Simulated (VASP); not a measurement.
A 63-atom supercell of CdTe (zinc blende) holds Cl on the Te site with a neighbouring Cd vacancy in charge state +0. It is relaxed twice, with the total moment held at 1 and at 3 μB. All values below come from PBE GGA, VASP's PBE PAW potentials (set 64) (plane waves; VASP). Run with PREC = Normal, LREAL = Auto, ISYM = 0, EDIFF = 1E-5, 400 eV cut-off, 1×1×1 Γ-centred mesh, Gaussian smearing of 0.050 eV, potentials Cd Te Cl.

The supercell is sampled at Γ alone, which is coarse: total energies, pressure and levels can be off, energies of defects by several tenths of an eV.

Problem. Which spin state lies lower, and by how much?

Solution. The state with 1 μB lies lower, by 0.58 eV.

The cell is a supercell with a defect, built from CdTe (zinc blende).
